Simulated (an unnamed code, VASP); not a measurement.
# SnTeS: VASP beside the unnamed code, part 2 of 2

Aim: how closely do two programs agree when they are given the same cell, functional and k mesh? Of the first pair: The structure shown is the start of the unnamed-code relaxation below; VASP solves that cell, so the two are compared at the walk's first step.

VASP 6.6.1 and the unnamed code.

So far. Step 3 (VASP: single point, LDA, start cell, pair 1): The run ends at a pressure of 0.02 GPa, with forces up to 0.053 eV/Å.

## Step 6: VASP: single point, LDA, relaxed cell, pair 2

Level of this step: LDA; plane waves and PAW (Sn_d, S, Te) (VASP).

The same cell, functional (in two slightly different forms), mesh and smearing now go to VASP, with its own data sets.

Input file INCAR:

```
SYSTEM = SnTeS
PREC = Accurate
ENCUT = 400
EDIFF = 1E-06
NELM = 120
ISMEAR = 0
SIGMA = 0.1
LREAL = .FALSE.
ALGO = Normal
GGA = CA
NBANDS = 19
LORBIT = 11
LWAVE = .FALSE.
LCHARG = .FALSE.
ISIF = 2
LDIPOL = .TRUE.
IDIPOL = 3
DIPOL = 0.5 0.5 0.332
LVHAR = .TRUE.
LASPH = .TRUE.
GGA_COMPAT = .FALSE.
NELMDL = -8
KPAR = 2
```

Input file POSCAR:

```
SnTeS
1.0
    3.7900711182      0.0000000000      0.0000000000
   -1.8950355591      3.2822978705      0.0000000000
    0.0000000000      0.0000000000     30.0000000000
Sn S Te
1 1 1
Direct
    0.0000000000      0.0000000000      0.3375545960
    0.3333333333      0.6666666667      0.3844643376
    0.6666666667      0.3333333333      0.2746477331
```

Input file KPOINTS:

```
Automatic mesh
0
Gamma
12 12 1
0 0 0
```

Potentials, in the order of the species: Sn_d, S and Te (LDA family, release 64).

Started as:

```bash
> mpirun -np 2 vasp_std
```

Numbers of over 12 decimals in the logs are rounded to 6 here.

What it wrote:

```text
[... set-up lines as in an earlier step ...]
 entering main loop
       N       E                     dE             d eps       ncg     rms          rms(c)
DAV:   1     0.164219412303E+03    0.16422E+03   -0.93931E+03   874   0.841E+02
DAV:   2     0.518690470952E+01   -0.15903E+03   -0.15541E+03   934   0.209E+02
DAV:   3    -0.130405170107E+02   -0.18227E+02   -0.18117E+02   965   0.837E+01
DAV:   4    -0.136016577605E+02   -0.56114E+00   -0.55905E+00  1053   0.174E+01
[...]
DAV:  26    -0.132766153414E+02   -0.12780E-05   -0.94370E-08   705   0.140E-03    0.411E-03
DAV:  27    -0.132766171714E+02   -0.18300E-05   -0.79693E-08   721   0.113E-03    0.225E-03
DAV:  28    -0.132766180267E+02   -0.85530E-06   -0.11096E-08   692   0.594E-04
   1 F= -.13276618E+02 E0= -.13272746E+02  d E =-.774433E-02
```

From OUTCAR (step 6):

```text
  Total        0.0338254      0.0338254      0.0289146      0.0000000      0.0000000      0.0000000
  in kB        0.1452134      0.1452134      0.1241311      0.0000000      0.0000000      0.0000000
  external PRESSURE =       0.1381860 kB  Pullay stress =       0.0000000 kB

 POSITION                                       TOTAL-FORCE (eV/Angst)
 -----------------------------------------------------------------------------------
      0.00000      0.00000     10.12664         0.000000     -0.000000      0.003397
     -0.00000      2.18820     11.53393        -0.000000     -0.000000      0.013639
      1.89504      1.09410      8.23943        -0.000000      0.000000     -0.017037
 -----------------------------------------------------------------------------------
    total drift:                               -0.000000     -0.000000     -0.002229

  FREE ENERGIE OF THE ION-ELECTRON SYSTEM (eV)
  ---------------------------------------------------
  free  energy   TOTEN  =       -13.2766180267 eV

  energy  without entropy=      -13.2688736928  energy(sigma->0) =      -13.27274586

[... 1 part as in an earlier step ...]

[... 2 further parts left out ...]
[key lines of the parts left out:]
E-fermi :  -2.8345
```

The run ends at a pressure of 0.01 GPa, with forces up to 0.017 eV/Å.

## Step 7: Comparison

What differs besides the data sets and the points named for the pairs above, as far as they apply: the data sets hold 36 valence electrons in the unnamed code (on its PAW soft_1 files) and 26 in VASP. Total energies have different zeros and are not compared.

The largest component of a force difference here is 16 meV/Å. Where the cell holds vacuum, a pressure given here is an average over it and none of the material.

## Step 8: unnamed code: relaxation, LDA

The two programs are compared at the cell with which this relaxation starts, whose forces are those of its first step.

The structure compared here is the start of the unnamed-code relaxation; VASP solves that cell, so the two are compared at the walk's first step.

Input file input.yaml:

```yaml
crystal:
  lattice:
    - [3.7900711182, 0.0, 0.0]
    - [-1.8950355591, 3.2822978705, 0.0]
    - [0.0, 0.0, 30.0]
  atoms:
    - { symbol: Sn, position: [0.0, 0.0, 0.337554596] }
    - { symbol: S, position: [0.3333333333, 0.6666666667, 0.3844643376] }
    - { symbol: Te, position: [0.6666666667, 0.3333333333, 0.2746477331] }
  periodic: [true, true, false]
kpoints:
  mp_grid: { grid: [12, 12, 1] }
hamiltonian:
  xc: lda
  pseudopotentials: { kind: paw, paw: { folder: soft_1 }, xc_functional: pbe }
scf:
  occupations: { method: methfessel_paxton, width: 0.2 }
output:
  forces: true
  stress: true
  eigenvalues: true
  write_density: true
  write_potential: true
  elf: true
  volumetric_format: npy
relax:
  adjacent_minimum: "off"
  f_tol: 0.001
  max_steps: 60
  cell: { stress_2d_tol: 0.002 }
```

Started as:

```bash
> dft run input.yaml --threads 8 --pin off --max-ram 16384MiB --backend cpu --events-out ev --progress --plain --runs-dir out
```

What it wrote:

```text
[...]
Crystal: 3 atoms, lattice volume = 373.204 Å³
Basis set: ecut = 420 eV, 7301 PW (Γ)
Bands: 22, of which v1, the nominal top of the filled ones, is band 18 counted from 1 (17 counted from 0)
Symmetry: 6 space group operations
[...]
k-points: 19 of 144 (time reversal used)
[...]
° read free of the cell's end (the report's vacuum.weakly_bound_levels)
--- Relaxed structure (4 steps of the walk, 3 accepted, 1 SCFs on fresh bases) ---
[...]
cell:  # Å, volume = 372.7272 Å³
    - [3.787648, 0.0, 0]
    - [-1.893824, 3.280199, 0]
    - [0, 0, 30.0]
  atoms:
    - { symbol: Sn, position: [0, 0, 0.337600] }
    - { symbol: S, position: [0.333333, 0.666667, 0.384515] }
    - { symbol: Te, position: [0.666667, 0.333333, 0.274552] }
[key lines of the parts left out:]
SCF converged after 8 iterations
Free energy (F): -13576.695615 eV
Fermi energy:    -5.276968 eV
P = ½ c Tr σ = -0.0019 N/m
```

Wall time 13 s (8 threads of Arm Neoverse V2, shared host); peak memory 0.86 GiB.

## Step 9: VASP: single point, LDA, start cell, pair 3

The same cell, functional (in two slightly different forms), mesh and smearing now go to VASP, with its own data sets.

Edit INCAR of step 6 so:

```diff
@@ -5,4 +5,4 @@
 NELM = 120
-ISMEAR = 0
-SIGMA = 0.1
+ISMEAR = 1
+SIGMA = 0.2
 LREAL = .FALSE.
```

Input file POSCAR:

```
SnTeS
1.0
    3.7900710000      0.0000000000      0.0000000000
   -1.8950360000      3.2822980000      0.0000000000
    0.0000000000      0.0000000000     30.0000000000
Sn S Te
1 1 1
Direct
    0.0000000000      0.0000000000      0.3375546000
    0.3333334721      0.6666667682      0.3844643333
    0.6666667918      0.3333332318      0.2746477333
```

KPOINTS is that of step 6.

Started as:

```bash
> mpirun -np 2 vasp_std
```

What it wrote:

```text
[... set-up lines as in an earlier step ...]
 entering main loop
       N       E                     dE             d eps       ncg     rms          rms(c)
DAV:   1     0.164222442682E+03    0.16422E+03   -0.93931E+03   874   0.841E+02
DAV:   2     0.518738661090E+01   -0.15904E+03   -0.15542E+03   934   0.209E+02
DAV:   3    -0.130376181211E+02   -0.18225E+02   -0.18118E+02   965   0.837E+01
DAV:   4    -0.135996580068E+02   -0.56204E+00   -0.55981E+00  1053   0.174E+01
[...]
DAV:  26    -0.132744220140E+02   -0.21538E-05   -0.53757E-08   718   0.939E-04    0.222E-03
DAV:  27    -0.132744233492E+02   -0.13352E-05   -0.61934E-08   723   0.941E-04    0.175E-03
DAV:  28    -0.132744237622E+02   -0.41303E-06   -0.88441E-09   674   0.680E-04
   1 F= -.13274424E+02 E0= -.13273966E+02  d E =-.137335E-02
```

From OUTCAR (step 9):

```text
  Total        0.0169918      0.0169918      0.0545602     -0.0000000      0.0000000      0.0000000
  in kB        0.0729461      0.0729461      0.2342287     -0.0000000      0.0000000      0.0000000
  external PRESSURE =       0.1267070 kB  Pullay stress =       0.0000000 kB

 POSITION                                       TOTAL-FORCE (eV/Angst)
 -----------------------------------------------------------------------------------
      0.00000      0.00000     10.12664        -0.000000     -0.000000      0.018709
      0.00000      2.18820     11.53393         0.000000     -0.000000      0.012702
      1.89504      1.09410      8.23943         0.000000      0.000000     -0.031411
 -----------------------------------------------------------------------------------
    total drift:                               -0.000372     -0.000073     -0.002230

  FREE ENERGIE OF THE ION-ELECTRON SYSTEM (eV)
  ---------------------------------------------------
  free  energy   TOTEN  =       -13.2744237622 eV

  energy  without entropy=      -13.2730504143  energy(sigma->0) =      -13.27396598

[... 1 part as in an earlier step ...]

[... 2 further parts left out ...]
[key lines of the parts left out:]
E-fermi :  -2.8382
```

The run ends at a pressure of 0.01 GPa, with forces up to 0.031 eV/Å.

## Step 10: Side by side

What differs besides the data sets and the points named for the pairs above, as far as they apply: the data sets hold 36 valence electrons in the unnamed code (on its PAW soft_1 files) and 26 in VASP. Total energies have different zeros and are not compared.

The largest component of a force difference here is 18 meV/Å. Where the cell holds vacuum, a pressure given here is an average over it and none of the material.

## Step 11: Results

| Item | Value |
| --- | --- |
| r.m.s. force difference (single point, LDA, start cell, pair 1) | 7.7 meV/Å |
| r.m.s. force difference (single point, LDA, relaxed cell, pair 2) | 7.2 meV/Å |
| r.m.s. force difference (single point, LDA, start cell, pair 3) | 7.7 meV/Å |

**Reading.** The r.m.s. force difference is 7.7 meV/Å (single point, LDA, start cell, pair 3), within the 12 meV/Å picked in this series as the mark of a large difference. The data sets hold unlike numbers of valence electrons (36 in the unnamed code and 26 in VASP), so part of the differences may come from the potentials. 1 further pair of this series is not shown here. How closely two codes agree says nothing of how well the functional describes the real material.

[Lines on the potential files, build, host, timing and source positions are cut from VASP's logs without a mark.]

[Logs are printed without paths, hosts, clocks, repeated set-up lines and the standing remarks that a program may print on its own settings, such as how far it seeks lower states.]

[Hosts, paths, dates, database ids (printed as entryN), source tags and the programs' standing remarks are cut or masked in the printed files.]

[VASP runs that did not converge can be left out without a line of their own.]
